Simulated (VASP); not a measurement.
OSZICAR of a VASP run on TiC (rock salt):

**OSZICAR**
```
       N       E                     dE             d eps       ncg     rms          rms(c)
DAV:   1     0.124158339266E+03    0.12416E+03   -0.84474E+03  2496   0.157E+03
DAV:   2    -0.883631932013E+01   -0.13299E+03   -0.12655E+03  2592   0.380E+02
DAV:   3    -0.197590532973E+02   -0.10923E+02   -0.10435E+02  3352   0.101E+02
DAV:   4    -0.202321907618E+02   -0.47314E+00   -0.47244E+00  3232   0.205E+01
DAV:   5    -0.202490953222E+02   -0.16905E-01   -0.16903E-01  3420   0.350E+00    0.179E+01
DAV:   6    -0.150186424070E+02    0.52305E+01   -0.46740E+01  2944   0.732E+01    0.102E+01
DAV:   7    -0.135985538490E+02    0.14201E+01   -0.10416E+01  3320   0.385E+01    0.475E+00
DAV:   8    -0.135351960418E+02    0.63358E-01   -0.19358E-01  2684   0.534E+00    0.336E+00
DAV:   9    -0.135154497168E+02    0.19746E-01   -0.38346E-01  3228   0.759E+00    0.989E-01
DAV:  10    -0.135115366466E+02    0.39131E-02   -0.21777E-02  3448   0.191E+00    0.642E-01
DAV:  11    -0.135088357045E+02    0.27009E-02   -0.66149E-03  3020   0.124E+00    0.190E-01
DAV:  12    -0.135085621623E+02    0.27354E-03   -0.12338E-03  3612   0.411E-01    0.244E-02
DAV:  13    -0.135085607102E+02    0.14522E-05   -0.84219E-05  3052   0.123E-01    0.853E-03
DAV:  14    -0.135085602842E+02    0.42599E-06   -0.58156E-06  3288   0.340E-02    0.245E-03
DAV:  15    -0.135085627033E+02   -0.24192E-05   -0.66645E-07  3064   0.980E-03    0.117E-03
DAV:  16    -0.135085628520E+02   -0.14872E-06   -0.13081E-07  1672   0.451E-03    0.575E-04
DAV:  17    -0.135085628412E+02    0.10878E-07   -0.11831E-08  1360   0.145E-03
   1 F= -.13508563E+02 E0= -.13508619E+02  d E =0.169235E-03
```

### Question
Which electronic solver shows in the log?

### Answer
It is blocked Davidson (ALGO = Normal, or the opening steps of other solvers). The INCAR had ALGO = Normal.

### Question
Can the final energy be trusted as converged?

### Answer
Self-consistency was reached. It stopped with EDIFF = 1E-7, NELM = 100 (vdW-DF2, plane waves, VASP's PBE PAW potentials (set 64)).

The compound is TiC in the rock salt structure. This cell is one point of a volume scan, at 1.03 of the reference volume.
